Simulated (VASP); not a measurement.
OSZICAR of a VASP run on HgTe (zinc blende):

OSZICAR:
```
       N       E                     dE             d eps       ncg     rms          rms(c)
DAV:   1     0.113790783491E+03    0.11379E+03   -0.80101E+03  1222   0.118E+03
DAV:   2     0.576015939366E+01   -0.10803E+03   -0.10249E+03  1347   0.262E+02
DAV:   3     0.965170624238E+00   -0.47950E+01   -0.47221E+01  1492   0.567E+01
DAV:   4     0.916536958604E+00   -0.48634E-01   -0.48625E-01  1695   0.536E+00
DAV:   5     0.916369063870E+00   -0.16789E-03   -0.16789E-03  1487   0.296E-01    0.619E+00
DAV:   6     0.111701913413E+01    0.20065E+00   -0.48805E-01  1412   0.944E+00    0.508E+00
DAV:   7     0.112222857213E+01    0.52094E-02   -0.92910E-02  1312   0.229E+00    0.195E+00
DAV:   8     0.112274762265E+01    0.51905E-03   -0.80529E-03  1297   0.118E+00    0.521E-01
DAV:   9     0.112275237495E+01    0.47523E-05   -0.79378E-04  1437   0.330E-01    0.785E-02
DAV:  10     0.112272861439E+01   -0.23761E-04   -0.88471E-05  1319   0.100E-01    0.416E-02
DAV:  11     0.112271938952E+01   -0.92249E-05   -0.17613E-05  1347   0.354E-02    0.143E-02
DAV:  12     0.112271982663E+01    0.43710E-06   -0.23141E-06  1305   0.112E-02    0.874E-03
DAV:  13     0.112271988528E+01    0.58654E-07   -0.13219E-07   967   0.357E-03
   1 F= 0.11227199E+01 E0= 0.11226561E+01  d E =0.191231E-03
```

Which electronic solver shows in the log?

It is blocked Davidson (ALGO = Normal, or the opening steps of other solvers). The INCAR had ALGO = Normal.

Can the final energy be trusted as converged?

The calculation finished and met its thresholds. It stopped with EDIFF = 1E-7, NELM = 100 (optB88-vdW, plane waves, VASP's PBE PAW potentials (set 64)).

The compound is HgTe in the zinc blende structure. This cell is one point of a volume scan, at 1.03 of the reference volume.
